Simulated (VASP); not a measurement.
# LaSb (F-43m) in VASP: single point with r2SCAN0

Aim: the single point of LaSb with r2SCAN0.

All numbers are computed with VASP 6.6.1; they aren't measurements. Logs are shortened: lines on timing, memory, paths and dates and some standing lists are left out, and cuts for length are marked.

**1. The cell of the first run**

The structure is cubic, space group F-43m (No. 216). Conventional cell: a = 7.274 Å, b = 7.274 Å, c = 7.274 Å, α = 90.00°, β = 90.00°, γ = 90.00°. Within 4.1 Å of La (site symmetry -43m) lie 4 Sb at 3.15 Å. Sb (site symmetry -43m) has 4 La at 3.15 Å within 4.1 Å.

**2. Single point, r2SCAN0**

Input file POSCAR:

```
LaSb
1.0
    0.0000000000      3.6369725285      3.6369725285
    3.6369725285      0.0000000000      3.6369725285
    3.6369725285      3.6369725285      0.0000000000
La Sb
1 1
Direct
    0.0000000000      0.0000000000      0.0000000000
    0.2500000000      0.2500000000      0.2500000000
```

Input file INCAR.step1:

```
SYSTEM = LaSb
ALGO = Normal
EDIFF = 1E-5
ENCUT = 440
GGA = PE
GGA_COMPAT = .FALSE.
ISIF = 2
ISMEAR = 0
LASPH = .TRUE.
LMAXMIX = 6
LREAL = .FALSE.
LWAVE = .TRUE.
NBANDS = 15
NELM = 200
PREC = Accurate
SIGMA = 0.01
```

Input file INCAR.step2:

```
SYSTEM = LaSb
AEXX = 0.25
ALGO = Normal
EDIFF = 1E-6
ENCUT = 440
GGA_COMPAT = .FALSE.
ISIF = 2
ISMEAR = 0
ISTART = 1
LASPH = .TRUE.
LCHARG = .TRUE.
LELF = .TRUE.
LHFCALC = .TRUE.
LMAXMIX = 6
LMIXTAU = .TRUE.
LREAL = .FALSE.
LVHAR = .TRUE.
LWAVE = .FALSE.
METAGGA = R2SCAN
NBANDS = 15
NELM = 200
PREC = Accurate
PRECFOCK = Normal
SIGMA = 0.01
```

Input file KPOINTS:

```
k-points
0
G
  4 4 4
  0 0 0
```

Potentials or basis: VASP PAW PBE potentials, release 64 (La, Sb).

Run with:

```console
$ cat potpaw_PBE.64/La/POTCAR potpaw_PBE.64/Sb/POTCAR > POTCAR
$ cp INCAR.step1 INCAR
$ mpirun -np 1 vasp_std > vasp.out
$ cp INCAR.step2 INCAR
$ mpirun -np 1 vasp_std > vasp.out
```

OUTCAR:

```text
SYSTEM = LaSb
   AEXX = 0.25
   EDIFF = 1E-6
   ENCUT = 440
   ISIF = 2
   ISMEAR = 0
   ISTART = 1
   LASPH = .TRUE.
   LHFCALC = .TRUE.
   LREAL = .FALSE.
   METAGGA = R2SCAN
   NELM = 200
   PREC = Accurate
   PRECFOCK = Normal

 ion  position               nearest neighbor table
   1  0.000  0.000  0.000-   2 3.15   2 3.15   2 3.15   2 3.15
   2  0.250  0.250  0.250-   1 3.15   1 3.15   1 3.15   1 3.15

  LATTYP: Found a face centered cubic cell.
 ALAT       =     7.2739450570

  Lattice vectors:

 A1 = (   0.0000000000,   3.6369725285,   3.6369725285)
 A2 = (   3.6369725285,   0.0000000000,   3.6369725285)
 A3 = (   3.6369725285,   3.6369725285,   0.0000000000)

Analysis of symmetry for initial positions (statically):
=====================================================================
 Subroutine PRICEL returns:
 Original cell was already a primitive cell.

 Routine SETGRP: Setting up the symmetry group for a
 face centered cubic supercell.

 Subroutine GETGRP returns: Found 24 space group operations
 (whereof 24 operations were pure point group operations)
 out of a pool of 48 trial point group operations.

The static configuration has the point symmetry T_d .

Analysis of symmetry for dynamics (positions and initial velocities):
=====================================================================
 Subroutine PRICEL returns:
 Original cell was already a primitive cell.

 Routine SETGRP: Setting up the symmetry group for a
 face centered cubic supercell.

 Subroutine GETGRP returns: Found 24 space group operations
 (whereof 24 operations were pure point group operations)
 out of a pool of 48 trial point group operations.

The dynamic configuration has the point symmetry T_d .

 Subroutine INISYM returns: Found 24 space group operations
 (whereof 24 operations are pure point group operations),
 and found     1 'primitive' translations

----------------------------------------------------------------------------------------

                                     Primitive cell

  volume of cell :      96.2166

  direct lattice vectors                    reciprocal lattice vectors
     0.000000000  3.636972528  3.636972528    -0.137476980  0.137476980  0.137476980
     3.636972528  0.000000000  3.636972528     0.137476980 -0.137476980  0.137476980
     3.636972528  3.636972528  0.000000000     0.137476980  0.137476980 -0.137476980

  length of vectors
     5.143455876  5.143455876  5.143455876     0.238117114  0.238117114  0.238117114

  position of ions in fractional coordinates (direct lattice)
     0.000000000  0.000000000  0.000000000
     0.250000000  0.250000000  0.250000000

  ion indices of the primitive-cell ions
   primitive index   ion index
                 1           1
                 2           2

----------------------------------------------------------------------------------------

 KPOINTS: k-points

Automatic generation of k-mesh.
 Grid dimensions read from file:
 generate k-points for:    4    4    4

 Generating k-lattice:

  Cartesian coordinates                     Fractional coordinates (reciprocal lattice)
    -0.034369245  0.034369245  0.034369245     0.250000000  0.000000000  0.000000000
     0.034369245 -0.034369245  0.034369245     0.000000000  0.250000000  0.000000000
     0.034369245  0.034369245 -0.034369245     0.000000000  0.000000000  0.250000000

  Length of vectors
     0.059529279  0.059529279  0.059529279

  Shift w.r.t. Gamma in fractional coordinates (k-lattice)
     0.000000000  0.000000000  0.000000000

 Subroutine IBZKPT returns following result:
 ===========================================

 Found      8 irreducible k-points:

 Following reciprocal coordinates:
            Coordinates               Weight
  0.000000  0.000000  0.000000      1.000000
  0.250000  0.000000  0.000000      8.000000
  0.500000  0.000000  0.000000      4.000000
  0.250000  0.250000  0.000000      6.000000
  0.500000  0.250000  0.000000     24.000000
 -0.250000  0.250000  0.000000     12.000000
  0.500000  0.500000  0.000000      3.000000
 -0.250000  0.500000  0.250000      6.000000
   k-points           NKPTS =      8   k-points in BZ     NKDIM =     64   number of bands    NBANDS=     15
   number of dos      NEDOS =    301   number of ions     NIONS =      2
   total plane-waves  NPLWV =  46656
   dimension x,y,z NGX =    36 NGY =   36 NGZ =   36
   dimension x,y,z NGXF=    72 NGYF=   72 NGZF=   72
   ions per type =               1   1
   NGX,Y,Z   is equivalent  to a cutoff of  11.64, 11.64, 11.64 a.u.
   NGXF,Y,Z  is equivalent  to a cutoff of  23.27, 23.27, 23.27 a.u.
 SYSTEM =  LaSb
   PREC   = accura    normal or accurate (medium, high low for compatibility)
   ISTART =      1    job   : 0-new  1-cont  2-samecut
   ICHARG =      0    charge: 1-file 2-atom 10-const
   ISPIN  =      1    spin polarized calculation?
   LNONCOLLINEAR =      F non collinear calculations
   LSORBIT =      F    spin-orbit coupling
   LASPH  =      T    aspherical Exc in radial PAW
   ENCUT  =  440.0 eV  32.34 Ry    5.69 a.u.   8.80  8.80  8.80*2*pi/ulx,y,z
   NELM   =    200;   NELMIN=  2; NELMDL=  0     # of ELM steps
   EDIFF  = 0.1E-05   stopping-criterion for ELM
   LREAL  =      F    real-space projection
   EDIFFG = 0.1E-04   stopping-criterion for IOM
   NSW    =      0    number of steps for IOM
   IBRION =     -1    ionic relax: 0-MD 1-quasi-New 2-CG
   NFREE  =      0    steps in history (QN), initial steepest desc. (CG)
   ISIF   =      2    stress and relaxation
   ISYM   =      3    0-nonsym 1-usesym 2-fastsym
   POTIM  = 0.5000    time-step for ionic-motion
   TEBEG  =    0.0;   TEEND  =   0.0 temperature during run
   PSTRESS=    0.0 pullay stress
   NELECT =      16.0000    total number of electrons
   NUPDOWN=      -1.0000    fix difference up-down
   EMIN   =  10.00;   EMAX   =-10.00  energy-range for DOS
   EFERMI =   0.00;   METHOD = LEGACY
   ISMEAR =     0;   SIGMA  =   0.01  broadening in eV -4-tet -1-fermi 0-gaus
   EFERMI_NEDOS =   21; number of points for ismear=-14 and -15
   IALGO  =     38    algorithm
   IMIX   =      1    mixing-type and parameters
     AMIX     =   0.40;   BMIX     =  1.00
     AMIX_MAG =   1.60;   BMIX_MAG =  1.00
  volume/ion in A,a.u.               =      48.11       324.65
  Fermi-wavevector in a.u.,A,eV,Ry     =   0.900253  1.701232 11.026928  0.810456
  Thomas-Fermi vector in A             =   2.023188
   LORBIT       =      0    0 simple, 1 ext, 2 COOP (PROOUT), +10 PAW based schemes
   METAGGA = R2SCAN    functional components
   LHFCALC =     T    Hartree Fock is set to
   PRECFOCK=normal    Normal, Fast or Accurate (Low or Medium for compatibility)
   ENCUT4O =  -1.0   cutoff for four orbital integrals eV
   NKREDX  =     1    reduce k-point grid by
   NKREDY  =     1    reduce k-point grid by
   NKREDZ  =     1    reduce k-point grid by
   AEXX    =    0.2500 exact exchange contribution
   HFSCREEN=    0.0000 screening length (either q_TF or 0.3 A-1)
   HFSCREENC=   0.0000 screening length for correlation (either q_TF or 0.3 A-1)
   ENCUTFOCK=  -1.0 apply spherical cutoff to Coloumb kernel
   IVDW    =     0    specifies the selected vdW correction
   LEPSILON=     F    determine dielectric tensor
   LRPA    =     F    only Hartree local field effects (RPA)
 non-spin polarized calculation
 Gauss-broadening in eV      SIGMA  =   0.01
  energy-cutoff  :      440.00
  volume of cell :       96.22
 maximum number of plane-waves:      2044
  NGX = 28; NGY = 28; NGZ = 28

 number of electron      16.0000002 magnetization

 Free energy of the ion-electron system (eV)
  ---------------------------------------------------
  ext. energy  EPLUGINS =         0.00000000
  ---------------------------------------------------
  free energy    TOTEN  =       -48.37648812 eV

  energy without entropy =      -48.37648812  energy(sigma->0) =      -48.37648812

 E-fermi :   2.5142     XC(G=0):  -6.4010

 val. band max:        2.4474382706   @ k =  -0.2500   0.5000   0.2500
 cond. band min:       5.1488859705   @ k =  -0.2500   0.5000   0.2500
 fundamental gap:      2.7014477000
 Fermi energy:         2.5142106410

 k-point     1 :       0.0000    0.0000    0.0000
  band No.  band energies     occupation
      1     -33.3482      2.00000
      2     -15.5388      2.00000
      3     -15.5388      2.00000
      4     -15.5388      2.00000
      5      -6.3083      2.00000
      6       1.4256      2.00000
      7       1.4256      2.00000
      8       1.4256      2.00000
      9       6.0755      0.00000
     10       6.6771      0.00000
     11       6.6771      0.00000
     12       7.9721      0.00000
     13       7.9721      0.00000
     14       7.9721      0.00000
     15       8.2881      0.00000

 k-point     2 :       0.2500    0.0000    0.0000
  band No.  band energies     occupation
      1     -33.3452      2.00000
      2     -15.6190      2.00000
      3     -15.5502      2.00000
      4     -15.5502      2.00000
      5      -6.0457      2.00000
      6       1.1074      2.00000
      7       1.6289      2.00000
      8       1.6289      2.00000
      9       6.4946      0.00000
     10       6.4946      0.00000
     11       7.0059      0.00000
     12       7.9380      0.00000
     13       8.1831      0.00000
     14       8.1831      0.00000
     15       8.2919      0.00000
[... 77 lines left out ...]
      3     -15.5924      2.00000
      4     -15.5924      2.00000
      5      -5.6121      2.00000
      6       0.6193      2.00000
      7       2.4334      2.00000
      8       2.4334      2.00000
      9       5.2281      0.00000
     10       6.8141      0.00000
     11       7.4084      0.00000
     12       7.4084      0.00000
     13       7.7431      0.00000
     14       8.0104      0.00000
     15       8.2575      0.00000

 k-point     8 :      -0.2500    0.5000    0.2500
  band No.  band energies     occupation
      1     -33.3403      2.00000
      2     -15.6846      2.00000
      3     -15.6095      2.00000
      4     -15.5928      2.00000
      5      -5.6126      2.00000
      6       1.3303      2.00000
      7       1.4879      2.00000
      8       2.4474      2.00000
      9       5.1489      0.00000
     10       6.3787      0.00000
     11       7.3646      0.00000
     12       7.6026      0.00000
     13       8.1467      0.00000
     14       8.2350      0.00000
     15       8.2604      0.00000

------------------------ aborting loop because EDIFF is reached ----------------------------------------

  FORCE on cell =-STRESS in cart. coord.  units (eV):
  Direction    XX          YY          ZZ          XY          YZ          ZX
  --------------------------------------------------------------------------------------
  -------------------------------------------------------------------------------------
  Total       -0.2652621     -0.2652621     -0.2652621     -0.0000000      0.0000000      0.0000000
  in kB       -4.4170854     -4.4170854     -4.4170854     -0.0000000      0.0000000      0.0000000
  external PRESSURE =      -4.4170854 kB  Pullay stress =       0.0000000 kB

 VOLUME and BASIS-vectors are now :
 -----------------------------------------------------------------------------
  energy-cutoff  :      440.00
  volume of cell :       96.22
      direct lattice vectors                 reciprocal lattice vectors
     0.000000000  3.636972528  3.636972528    -0.137476980  0.137476980  0.137476980
     3.636972528  0.000000000  3.636972528     0.137476980 -0.137476980  0.137476980
     3.636972528  3.636972528  0.000000000     0.137476980  0.137476980 -0.137476980

 POSITION                                       TOTAL-FORCE (eV/Angst)
 -----------------------------------------------------------------------------------
      0.00000      0.00000      0.00000        -0.000000     -0.000000     -0.000000
      1.81849      1.81849      1.81849         0.000000      0.000000      0.000000
 -----------------------------------------------------------------------------------
    total drift:                               -0.000006      0.000005     -0.000016

  FREE ENERGIE OF THE ION-ELECTRON SYSTEM (eV)
  ---------------------------------------------------
  free  energy   TOTEN  =       -48.3764881218 eV

  energy  without entropy=      -48.3764881218  energy(sigma->0) =      -48.37648812
```

Run time: 9.6 min. Hardware: 1 thread of Intel Xeon 8259CL, shared host; peak memory 0.22 GiB.

Results:

```yaml
Free_energy: -48.3765 eV
Pressure: -0.4 GPa
Band_gap_on_the_k_mesh: 2.70 eV
```

Levels at points of the mesh, in eV from the valence-band top:
| k point | band 4 | band 5 | band 6 | band 7 | band 8 | band 9 | band 10 | band 11 | band 12 | band 13 |
| --- | --- | --- | --- | --- | --- | --- | --- | --- | --- | --- |
| (0.00, 0.00, 0.00) | -17.99 | -8.76 | -1.02 | -1.02 | -1.02 | 3.63 | 4.23 | 4.23 | 5.52 | 5.52 |
| (0.50, 0.00, 0.00) | -18.01 | -8.24 | -1.35 | -0.64 | -0.64 | 4.23 | 4.52 | 4.52 | 5.04 | 5.23 |
| (0.50, 0.50, 0.00) | -18.04 | -8.06 | -1.83 | -0.01 | -0.01 | 2.78 | 4.37 | 4.96 | 4.96 | 5.30 |

Caveat: the structure was generated, so it needn't be the stable form of LaSb; the PAW data sets were made with another functional, which shifts forces and pressure a little; spin-orbit coupling is left out, which moves the levels of the heavy elements.
